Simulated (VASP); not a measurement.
The cell holds one RbCl (rock salt) (100) slab, with vacuum along c, ions free to move until forces fall under 0.03 eV/Å, no reconstruction beyond this cell, dipole correction on. Ionisation potential and electron affinity count from the cell's own band edges, surface states included.

```
RbCl
1.0
    4.73722     0.00000     0.00000
    0.00000     4.73722     0.00000
    0.00000     0.00000    28.67116
Rb Cl
4 4
Direct
  0.00000   0.50000   0.32505
  0.50000   0.00000   0.44148
  0.00000   0.50000   0.55852
  0.50000   0.00000   0.67495
  0.00000   0.50000   0.44137
  0.50000   0.00000   0.32469
  0.00000   0.50000   0.67531
  0.50000   0.00000   0.55863
```

These are PBE GGA, VASP's PBE PAW potentials (set 64) (plane waves; VASP) values and carry that method's errors. Numerical set-up: 400 eV cut-off, 4×4×1 Γ-centred mesh, Gaussian smearing of 0.050 eV, potentials Rb_sv Cl.

Slab and bulk use different k-meshes, so the surface energy is good to a few per cent at best.

### Question
Predict its surface energy, ionisation potential, electron affinity, band gap (on the k-mesh).

### Answer

| Quantity | Value |
|---|---|
| surface energy | 0.11 J/m² |
| ionisation potential | 5.97 eV |
| electron affinity | 1.28 eV |
| band gap (on the k-mesh) | 4.69 eV |

The cell is a thin slab with vacuum, built from RbCl (rock salt): (100) face.
